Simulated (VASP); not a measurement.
VASP runs on SrTe (rock salt) share one base input (PBE GGA, plane waves, VASP's PBE PAW potentials (set 64)) and change the settings named in each case.

### KPOINTS
```
Automatic mesh
0
Gamma
6 6 6
0 0 0
```

### POSCAR
```
SrTe
1
    0.0000000000     3.3300000000     3.3300000000
    3.3300000000     0.0000000000     3.3300000000
    3.3300000000     3.3300000000     0.0000000000
Sr Te
1 1
Direct
  0.0000000000   0.0000000000   0.0000000000
  0.5000000000   0.5000000000   0.5000000000
```

**INCAR**
```
# general
SYSTEM  = SrTe
PREC    = Accurate
ENCUT   = 400
LREAL   = .FALSE.
LASPH   = .TRUE.

# electronic loop
EDIFF   = 1E-6
NELM    = 100
ALGO    = Normal
LMAXMIX = 4

# smearing
ISMEAR  = 0
SIGMA   = 0.05

# functional
GGA     = PE

# ions
ISIF    = 2

# output
LWAVE   = .FALSE.
LCHARG  = .FALSE.
```

POTCAR, in this order: Sr_sv Te (PBE.64 set). Program: vasp_std.

```json
[
 {"change": "base run", "E(σ→0) (eV/atom)": "-4.1297", "pressure (GPa)": "0.98", "plane waves": "1363"},
 {"change": "PREC = Low", "E(σ→0) (eV/atom)": "-4.1298", "pressure (GPa)": "0.98", "plane waves": "1363"},
 {"change": "PREC = Normal", "E(σ→0) (eV/atom)": "-4.1297", "pressure (GPa)": "0.98", "plane waves": "1363"},
 {"change": "PREC = Single", "E(σ→0) (eV/atom)": "-4.1298", "pressure (GPa)": "0.98", "plane waves": "1363"},
 {"change": "ADDGRID = .TRUE.", "E(σ→0) (eV/atom)": "-4.1297", "pressure (GPa)": "0.98", "plane waves": "1363"},
 {"change": "LASPH = .FALSE.", "E(σ→0) (eV/atom)": "-4.1297", "pressure (GPa)": "0.98", "plane waves": "1363"},
 {"change": "LREAL = Auto", "E(σ→0) (eV/atom)": "-4.1299", "pressure (GPa)": "0.96", "plane waves": "1363"}
]
```

The compound is SrTe in the rock salt structure. The cell was not relaxed at this level.
